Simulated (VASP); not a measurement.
These are PBEsol GGA, VASP's PBE PAW potentials (set 64) (plane waves; VASP) values and carry that method's errors.

A VASP calculation is set up with these files.

**INCAR**
```
ALGO=Normal
EDIFF=1E-7
ENCUT=480
GGA=PS
ISIF=2
ISMEAR=1
LASPH=.TRUE.
LCHARG=.FALSE.
LMAXMIX=6
LREAL=.FALSE.
LWAVE=.FALSE.
NELM=100
PREC=Accurate
SIGMA=0.1
SYSTEM=EuGe2
```

### KPOINTS
```
K-points
0
G
  8 8 8
```

POSCAR:
```
EuGe2
1
    4.2954688620     0.0000000000     0.0000000000
   -2.1477344311     3.7199849491     0.0000000000
    0.0000000000     0.0000000000     4.1483923263
Eu Ge
1 2
Direct
  0.0000000000   1.0000000000   0.0000000000
  0.6666670000   0.3333330000   0.5190399076
  0.3333330000   0.6666670000   0.4809600924
```

POTCAR, in this order: Eu_2 Ge_d (PBE.64 set). Program: vasp_std.

The run wrote:

**OSZICAR**
```
       N       E                     dE             d eps       ncg     rms          rms(c)
DAV:   1     0.263782634989E+03    0.26378E+03   -0.17139E+04  2978   0.343E+03
DAV:   2     0.248304615013E+02   -0.23895E+03   -0.23588E+03  3568   0.673E+02
DAV:   3    -0.126255661930E+02   -0.37456E+02   -0.37060E+02  4216   0.177E+02
DAV:   4    -0.140268597108E+02   -0.14013E+01   -0.13892E+01  3578   0.362E+01
DAV:   5    -0.140851382526E+02   -0.58279E-01   -0.57920E-01  4248   0.848E+00    0.140E+01
DAV:   6    -0.140512970100E+02    0.33841E-01   -0.68034E-02  4316   0.450E+00    0.830E+00
DAV:   7    -0.140435256110E+02    0.77714E-02   -0.55443E-02  4536   0.330E+00    0.321E-01
DAV:   8    -0.140427067270E+02    0.81888E-03   -0.71806E-03  3380   0.152E+00    0.969E-02
DAV:   9    -0.140427012043E+02    0.55227E-05   -0.85442E-04  4592   0.307E-01    0.284E-02
DAV:  10    -0.140427006592E+02    0.54503E-06   -0.34370E-05  3394   0.614E-02    0.137E-02
DAV:  11    -0.140427006601E+02   -0.91768E-09   -0.52149E-06  4260   0.197E-02    0.668E-03
DAV:  12    -0.140427005925E+02    0.67605E-07   -0.10048E-06  3334   0.930E-03    0.158E-03
DAV:  13    -0.140427005807E+02    0.11858E-07   -0.84604E-08  2210   0.335E-03
   1 F= -.14042701E+02 E0= -.14042750E+02  d E =0.149400E-03
```

File OUTCAR:
```
------------------------ aborting loop because EDIFF is reached ----------------------------------------
  FORCE on cell =-STRESS in cart. coord.  units (eV):
  Direction    XX          YY          ZZ          XY          YZ          ZX
  --------------------------------------------------------------------------------------
  Total       -0.0758677     -0.0758677     -0.5850089      0.0000000      0.0000000      0.0000000
  in kB       -1.8337321     -1.8337319    -14.1397426      0.0000000      0.0000000      0.0000000
  external PRESSURE =      -5.9357355 kB  Pullay stress =       0.0000000 kB
  volume of cell :       66.29
      direct lattice vectors                 reciprocal lattice vectors
     4.295468862  0.000000000  0.000000000     0.232803457  0.134409146  0.000000000
    -2.147734431  3.719984949  0.000000000     0.000000000  0.268818292  0.000000000
     0.000000000  0.000000000  4.148392326     0.000000000  0.000000000  0.241057239
 POSITION                                       TOTAL-FORCE (eV/Angst)
 -----------------------------------------------------------------------------------
      0.00000      0.00000      0.00000        -0.000000      0.000000      0.000000
      2.14774      1.23999      2.15318        -0.000000     -0.000000      0.011342
     -0.00000      2.47999      1.99521         0.000000      0.000000     -0.011342
 -----------------------------------------------------------------------------------
    total drift:                               -0.000000      0.000000      0.000000
  FREE ENERGIE OF THE ION-ELECTRON SYSTEM (eV)
  ---------------------------------------------------
  free  energy   TOTEN  =       -14.0427005807 eV

  energy  without entropy=      -14.0428499803  energy(sigma->0) =      -14.04275038
```
(Selected blocks of OUTCAR.)

OUTCAR:
```
 val. band max:        4.8569215683   @ k =   0.3750  -0.0000   0.2500

 cond. band min:       4.8990704021   @ k =   0.0000   0.3750   0.3750


 Fermi energy:         4.8755980016

 k-point     1 :       0.0000    0.0000    0.0000
  band No.  band energies     occupation
      1     -19.6460      2.00000
      2     -19.6460      2.00000
      3     -19.5914      2.00000
      4     -19.5705      2.00000
      5     -19.5705      2.00000
      6     -19.5213      2.00000
      7     -19.5213      2.00000
      8     -19.4543      2.00000
      9     -19.4543      2.00000
     10     -19.4103      2.00000
     11     -12.8865      2.00000
     12     -12.7546      2.00000
     13     -12.7546      2.00000
     14      -6.9736      2.00000
     15       1.9995      2.00000
     16       2.3567      2.00000
     17       2.3567      2.00000
     18       3.6942      2.00000
     19       5.0112     -0.06652
     20       7.1642      0.00000
     21       7.1643      0.00000
     22       8.8979      0.00000

 k-point     2 :       0.1250    0.0000    0.0000
  band No.  band energies     occupation
      1     -19.6630      2.00000
      2     -19.6593      2.00000
      3     -19.5979      2.00000
      4     -19.5677      2.00000
      5     -19.5640      2.00000
      6     -19.5071      2.00000
      7     -19.5040      2.00000
      8     -19.4574      2.00000
      9     -19.4524      2.00000
     10     -19.4108      2.00000
     11     -12.8792      2.00000
     12     -12.7994      2.00000
     13     -12.7635      2.00000
     14      -6.7792      2.00000
     15       0.3491      2.00000
     16       2.2590      2.00000
     17       3.4791      2.00000
     18       4.1255      2.00000
     19       5.0748     -0.01641
     20       6.7408     -0.00000
     21       7.3760      0.00000
     22       9.0485      0.00000

 k-point     3 :       0.2500    0.0000    0.0000
  band No.  band energies     occupation
      1     -19.6920      2.00000
...
```

The 4f electrons are frozen in the core of the lanthanide potential, so 4f levels and their magnetism are missing. The run gives a metal: band 18 crosses the Fermi level, so the printed band maximum and minimum are only the mesh levels next to it and bound no gap.

The structure comes from a computed database's EuGe2 entry (P-3m1); its Ge layers are almost flat here, whereas those of real EuGe2 are clearly puckered, so take it as a hypothetical form. This cell was stretched by 2% along c on purpose.
